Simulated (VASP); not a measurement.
VASP runs on CaBr₂ (space group Pnnm) share one base input (PBEsol GGA, plane waves, VASP's PBE PAW potentials (set 64)) and change the settings named in each case.

INCAR:
```
ALGO=Normal
EDIFF=1E-6
ENCUT=300
GGA=PS
ISIF=2
ISMEAR=0
LASPH=.TRUE.
LCHARG=.FALSE.
LMAXMIX=4
LREAL=.FALSE.
LWAVE=.FALSE.
NELM=100
PREC=Accurate
SIGMA=0.01
SYSTEM=CaBr2
```

File POSCAR:
```
CaBr2
1.0
  6.6549700000   0.0000000000   0.0000000000
  0.0000000000   6.9055300000   0.0000000000
  0.0000000000   0.0000000000   4.3657700000
Ca Br
2 4
Cart
  0.0000000000   0.0000000000   0.0000000000
  3.3274850000   3.4527650000   2.1828850000
  1.8331114865   2.2613539091   0.0000000000
  4.8218585135   4.6441760909   0.0000000000
  5.1605964865   1.1914110909   2.1828850000
  1.4943735135   5.7141189091   2.1828850000
```

KPOINTS:
```
K-points
0
G
  2 2 3
0 0 0
```

POTCAR, in this order: Ca_sv Br (PBE.64 set). Program: vasp_std.

| change | E(σ→0) (eV/atom) | pressure (GPa) | largest force (eV/Å) |
|---|---|---|---|
| base run | -3.9690 | -0.89 | 0.051 |
| GGA removed, POTCAR Ca_sv Br (LDA.64 set) | -4.1864 | ___ | ___ |
| GGA_COMPAT = .FALSE., LNONCOLLINEAR = .TRUE., LSORBIT = .TRUE., MAGMOM = 0.0 0.0 0.0 0.0 0.0 0.0 0.0 0.0 0.0 0.0 0.0 0.0 0.0 0.0 0.0 0.0 0.0 0.0, program vasp_ncl | -3.9868 | ___ | ___ |
| KPOINTS 1×1×2 Γ-centred mesh | -3.9382 | -0.72 | 0.072 |

Problem. Some entries are withheld; supply them.

Solution. 
- GGA_COMPAT = .FALSE., LNONCOLLINEAR = .TRUE., LSORBIT = .TRUE., MAGMOM = 0.0 0.0 0.0 0.0 0.0 0.0 0.0 0.0 0.0 0.0 0.0 0.0 0.0 0.0 0.0 0.0 0.0 0.0, program vasp_ncl, pressure (GPa): -0.88
- GGA_COMPAT = .FALSE., LNONCOLLINEAR = .TRUE., LSORBIT = .TRUE., MAGMOM = 0.0 0.0 0.0 0.0 0.0 0.0 0.0 0.0 0.0 0.0 0.0 0.0 0.0 0.0 0.0 0.0 0.0 0.0, program vasp_ncl, largest force (eV/Å): 0.050
- GGA removed, POTCAR Ca_sv Br (LDA.64 set), pressure (GPa): -2.39
- GGA removed, POTCAR Ca_sv Br (LDA.64 set), largest force (eV/Å): 0.081

Energies of different potentials or functionals have different zeros.  At 300 eV the pressure can carry a Pulay error.

Left out are runs that ran out of time, are held back, or changed the cell or the kind of run, fixed moments of cells without a moment, rows past the twelfth, gaps on odd meshes, pressures of charged cells and columns that move by less than the noise.

The structure comes from a computed database's CaBr2 entry (Pnnm); how it stands against other phases isn't given here. The cell was not relaxed at this level, forces remain on its atoms.
